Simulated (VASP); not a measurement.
A (110) film of InAs (zinc blende) is held to a substrate: both in-plane axes are strained alike, while the normal axis and the ions relax (no surfaces; a periodic cell). The unstrained cell:

```
InAs
1.0
    6.01695     0.00000     0.00000
    0.00000     4.26981     0.00000
    0.00000     0.00000     4.26981
In As
2 2
Direct
  0.00000   0.00000   0.00000
  0.50000   0.50000   0.50000
  0.25000   0.00000   0.50000
  0.75000   0.50000   0.00000
```

The numbers are results of LDA (Ceperley-Alder, Perdew-Zunger), VASP's LDA PAW potentials (set 64) (plane waves; VASP), not measurements. The films relaxed at 500 eV, and energies and bands are at 400 eV on a 5×7×7 Γ-centred mesh. The normal strain counts from the row without strain; gaps come from mesh and path in this cell's own zone, into which the crystal's zone is folded, and 0.00 means none. mBJ runs use the same cells.

Unless said otherwise, spin-orbit coupling is left out, though it shifts the bands of the heavy elements here.

```
in-plane strain (%)  strain along the normal (%)  E over the lowest row (meV/atom)  gap, LDA (eV)  gap, mBJ (eV)
-------------------  ---------------------------  --------------------------------  -------------  -------------
-3                                           [?]                               [?]            [?]            [?]
-2                                           [?]                               [?]            [?]            [?]
-1                                         +0.77                               2.1           0.00           0.78
+0                                         +0.00                               0.0           0.00           0.75
+1                                         -0.75                               1.7           0.00           0.62
+2                                         -1.39                               7.2           0.00           0.47
+3                                         -1.97                              16.4           0.00           0.31
```

Question: Some entries are withheld; supply them.

Answer: 
- -2, strain along the normal (%): +1.63
- -2, E over the lowest row (meV/atom): 8.1
- -2, gap, LDA (eV): 0.00
- -2, gap, mBJ (eV): 0.77
- -3, strain along the normal (%): +2.49
- -3, E over the lowest row (meV/atom): 18.1
- -3, gap, LDA (eV): 0.00
- -3, gap, mBJ (eV): 0.74

Runs of the series that failed, ran out of time, didn't relax or are held back are left out.

The compound is InAs in the zinc blende structure.
